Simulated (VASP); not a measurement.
Computed with PBEsol GGA, VASP's PBE PAW potentials (set 64) (plane waves; VASP).

VASP input:

INCAR:
```
! general
SYSTEM =Ga4As3Sb
PREC   =Accurate
ENCUT  =400
LREAL  =F
LASPH  =T

! electronic loop
EDIFF  =1E-7
NELM   =100
ALGO   =Normal
LMAXMIX=4

! smearing
ISMEAR =-5

! functional
GGA    =PS

! ions
ISIF   =2

! output
LWAVE  =F
LCHARG =T
LORBIT =11
NEDOS  =601

! other
LEFG   =T
```

KPOINTS:
```
Automatic mesh
0
Gamma
10 10 3
0 0 0
```

File POSCAR:
```
Ga4As3Sb
1
    0.0000000000     2.8869293843     2.8869293843
    2.8869293843     0.0000000000     2.8869293843
   11.5574469468    11.5574469468    -0.0097294095
Ga Sb As
4 1 3
Direct
  0.0160349579   0.0160349579   0.9879737816
  0.9851485534   0.9851485534   0.2611385850
  0.9950329458   0.9950329458   0.5037252906
  0.0046684501   0.0046684501   0.7464986624
  0.2487248839   0.2487248839   0.0634563371
  0.2403349757   0.2403349757   0.3197487682
  0.2501016324   0.2501016324   0.5624237756
  0.2599536008   0.2599536008   0.8050347994
```

POTCAR, in this order: Ga_d Sb As (PBE.64 set). Program: vasp_std.

Output

**OSZICAR**
```
       N       E                     dE             d eps       ncg     rms          rms(c)
DAV:   1     0.549242949447E+03    0.54924E+03   -0.28504E+04  6867   0.198E+03
DAV:   2     0.496612730615E+02   -0.49958E+03   -0.48875E+03  7384   0.499E+02
DAV:   3    -0.311553281875E+02   -0.80817E+02   -0.79019E+02  7818   0.156E+02
DAV:   4    -0.357800638980E+02   -0.46247E+01   -0.45944E+01  8211   0.386E+01
DAV:   5    -0.359074510995E+02   -0.12739E+00   -0.12718E+00  8434   0.635E+00    0.612E+00
DAV:   6    -0.353323443452E+02    0.57511E+00   -0.10230E+00  9240   0.126E+01    0.354E+00
DAV:   7    -0.352154327901E+02    0.11691E+00   -0.59902E-01  8256   0.452E+00    0.763E-01
DAV:   8    -0.352121483785E+02    0.32844E-02   -0.12328E-01  8706   0.381E+00    0.227E-01
DAV:   9    -0.352130435200E+02   -0.89514E-03   -0.11207E-02  8773   0.130E+00    0.102E-01
DAV:  10    -0.352131995362E+02   -0.15602E-03   -0.13357E-03  8482   0.427E-01    0.654E-02
DAV:  11    -0.352133418686E+02   -0.14233E-03   -0.49449E-04  7660   0.270E-01    0.152E-02
DAV:  12    -0.352133345967E+02    0.72719E-05   -0.10022E-04  8272   0.169E-01    0.107E-02
DAV:  13    -0.352133355721E+02   -0.97541E-06   -0.25392E-05  9052   0.364E-02    0.724E-03
DAV:  14    -0.352133376068E+02   -0.20347E-05   -0.57068E-06  7860   0.392E-02    0.295E-03
DAV:  15    -0.352133376583E+02   -0.51474E-07   -0.19196E-06  8737   0.115E-02    0.165E-03
DAV:  16    -0.352133376537E+02    0.45329E-08   -0.37951E-07  6708   0.592E-03
   1 F= -.35213338E+02 E0= -.35213338E+02  d E =0.000000E+00
```

OUTCAR:
```
------------------------ aborting loop because EDIFF is reached ----------------------------------------
  FORCE on cell =-STRESS in cart. coord.  units (eV):
  Direction    XX          YY          ZZ          XY          YZ          ZX
  --------------------------------------------------------------------------------------
  Total       -0.0320655     -0.0320655     -0.0320655     -0.0100452      0.0100452      0.0100452
  in kB       -0.2665643     -0.2665643     -0.2665643     -0.0835071      0.0835071      0.0835071
  external PRESSURE =      -0.2665643 kB  Pullay stress =       0.0000000 kB
  volume of cell :      192.73
      direct lattice vectors                 reciprocal lattice vectors
     0.000000000  2.886929384  2.886929384    -0.173121530  0.173267269  0.173121530
     2.886929384  0.000000000  2.886929384     0.173267269 -0.173121530  0.173121530
    11.557446947 11.557446947 -0.009729409     0.043243948  0.043243948 -0.043243948
 POSITION                                       TOTAL-FORCE (eV/Angst)
 -----------------------------------------------------------------------------------
     11.46475     11.46475      0.08297         0.002551      0.002551     -0.002551
      5.86215      5.86215      5.68557        -0.012745     -0.012745      0.012745
      8.69437      8.69437      5.74028         0.000355      0.000355     -0.000355
      8.64110      8.64110      0.01969        -0.006260     -0.006260      0.006260
      1.45144      1.45144      1.43548        -0.004149     -0.004149      0.004149
      4.38931      4.38931      1.38455         0.008438      0.008438     -0.008438
      7.22221      7.22221      1.43858         0.005708      0.005708     -0.005708
     10.05461     10.05461      1.49310         0.006103      0.006103     -0.006103
 -----------------------------------------------------------------------------------
    total drift:                                0.000688      0.000688     -0.000721
  FREE ENERGIE OF THE ION-ELECTRON SYSTEM (eV)
  ---------------------------------------------------
  free  energy   TOTEN  =       -35.2133376537 eV

  energy  without entropy=      -35.2133376537  energy(sigma->0) =      -35.21333765

 total charge

# of ion       s       p       d       tot
------------------------------------------
    1        0.903   0.855   9.981  11.738
    2        0.891   0.760   9.980  11.631
    3        0.886   0.768   9.988  11.642
    4        0.887   0.767   9.988  11.642
    5        1.124   1.399   0.032   2.555
    6        1.218   1.558   0.030   2.806
    7        1.217   1.563   0.029   2.809
    8        1.217   1.560   0.030   2.807
--------------------------------------------------
tot          8.343   9.230  40.057  57.630

 Electric field gradients after diagonalization (V/A^2)
 (convention: |V_zz| > |V_xx| > |V_yy|)
----------------------------------------------------------------------
 ion       V_xx      V_yy      V_zz     asymmetry (V_yy - V_xx)/ V_zz
----------------------------------------------------------------------
   1      -5.015    -5.012    10.027       0.000
   2      -0.804    -0.797     1.601       0.004
   3       3.423     3.413    -6.836       0.002
   4       3.279     3.270    -6.549       0.001
   5     -37.441   -37.440    74.881       0.000
   6       9.936     9.936   -19.872       0.000
   7       9.438     9.437   -18.874       0.000
   8       4.753     4.752    -9.505       0.000
```
(Selected blocks of OUTCAR.)

OUTCAR:
```
 val. band max:        4.4972827279   @ k =   0.0000   0.0000   0.0000

 cond. band min:       4.4972859391   @ k =   0.0000   0.0000   0.0000


 Fermi energy:         4.4970758713

 k-point     1 :       0.0000    0.0000    0.0000
  band No.  band energies     occupation
      1     -10.9070      2.00000
      2     -10.8762      2.00000
      3     -10.8545      2.00000
      4     -10.8545      2.00000
      5     -10.8445      2.00000
      6     -10.8225      2.00000
      7     -10.8225      2.00000
      8     -10.8091      2.00000
      9     -10.8091      2.00000
     10     -10.7965      2.00000
     11     -10.7965      2.00000
     12     -10.7592      2.00000
     13     -10.7592      2.00000
     14     -10.7487      2.00000
     15     -10.7487      2.00000
     16     -10.5853      2.00000
     17     -10.5437      2.00000
     18     -10.5437      2.00000
     19     -10.4855      2.00000
     20     -10.4855      2.00000
     21      -8.4972      2.00000
     22      -7.9428      2.00000
     23      -7.4834      2.00000
     24      -6.4231      2.00000
     25      -2.5321      2.00000
     26      -0.1486      2.00000
     27      -0.0340      2.00000
     28       2.7474      2.00000
     29       2.7474      2.00000
     30       3.1094      2.00000
     31       3.1094      2.00000
     32       3.4810      2.00000
     33       3.4810      2.00000
     34       3.9889      2.00000
     35       4.0894      2.00000
     36       4.4973      2.00000
     37       4.4973      0.00000
     38       4.6113      0.00000
     39       4.9021      0.00000
     40       6.2431      0.00000
     41       7.4974      0.00000
     42       7.4974      0.00000
     43       7.5169      0.00000

 k-point     2 :       0.1000    0.0000   -0.0000
  band No.  band energies     occupation
      1     -10.9098      2.00000
      2     -10.8791      2.00000
      3     -10.8563      2.00000
      4     -10.8524      2.00000
      5     -10.8438      2.00000
...
```

The highest filled and lowest empty bands touch at Γ, so PBEsol gives no gap here. Semilocal functionals underestimate gaps, and real GaAs–GaSb alloys are semiconductors. Unless said otherwise, spin-orbit coupling is left out, though it shifts the bands of the heavy elements here.

The structure was generated: Ga4As3Sb was put into an ordered model structure (R3m), which need not be its known phase. It was relaxed first.
